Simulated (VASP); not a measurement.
Given:

```xyz
2
Lattice="3.3064 0.0000 0.0000 0.0000 3.3064 0.0000 0.0000 0.0000 3.3064" Properties=species:S:1:pos:R:3 pbc="T T T"
In     1.6532     1.6532     1.6532
Pd     0.0000     0.0000     0.0000
```

Computed with PBE GGA, VASP's PBE PAW potentials (set 64) (plane waves; VASP). Settings: 480 eV cut-off, 10×10×10 Γ-centred mesh, first-order Methfessel-Paxton smearing of 0.10 eV, potentials In_d Pd.

Each row applies one change to this cell, which was relaxed at other settings and keeps the small stress of the first row; at a fixed cut-off the stress holds a Pulay part, so it need not integrate to ΔE exactly. Stress is in GPa, positive when the cell is compressed.

| change | ΔE (meV/atom) | σxx | σyy | σzz | largest shear component, with its sign (GPa) | largest force (eV/Å) |
|---|---|---|---|---|---|---|
| none | 0.0 | 0.26 | 0.26 | 0.26 | 0.00 | 0.000 |
| isotropic strain of -1.0 % | (withheld) | (withheld) | (withheld) | (withheld) | (withheld) | (withheld) |
| biaxial strain of +3.0 % in the yz plane | 18.7 | -4.77 | -5.54 | -5.54 | 0.00 | 0.000 |
| uniaxial strain of +4.0 % along z | (withheld) | (withheld) | (withheld) | (withheld) | (withheld) | (withheld) |
| atom 1 (In) moved by 0.025 Å along z | 0.5 | 0.29 | 0.29 | 0.27 | 0.00 | 0.088 |

Problem. Complete the blanks.

Solution. 
- isotropic strain of -1.0 %, ΔE (meV/atom): 6.8
- isotropic strain of -1.0 %, σxx: 3.85
- isotropic strain of -1.0 %, σyy: 3.85
- isotropic strain of -1.0 %, σzz: 3.85
- isotropic strain of -1.0 %, largest shear component, with its sign (GPa): 0.00
- isotropic strain of -1.0 %, largest force (eV/Å): 0.000
- uniaxial strain of +4.0 % along z, ΔE (meV/atom): 8.3
- uniaxial strain of +4.0 % along z, σxx: -3.48
- uniaxial strain of +4.0 % along z, σyy: -3.48
- uniaxial strain of +4.0 % along z, σzz: -4.00
- uniaxial strain of +4.0 % along z, largest shear component, with its sign (GPa): 0.00
- uniaxial strain of +4.0 % along z, largest force (eV/Å): 0.000

Failed runs are left out, and for metals the shear rows, which the mesh's noise covers.

The compound is PdIn in the CsCl type structure. The electron count is odd and the run is not spin-polarised, which forces a metal.
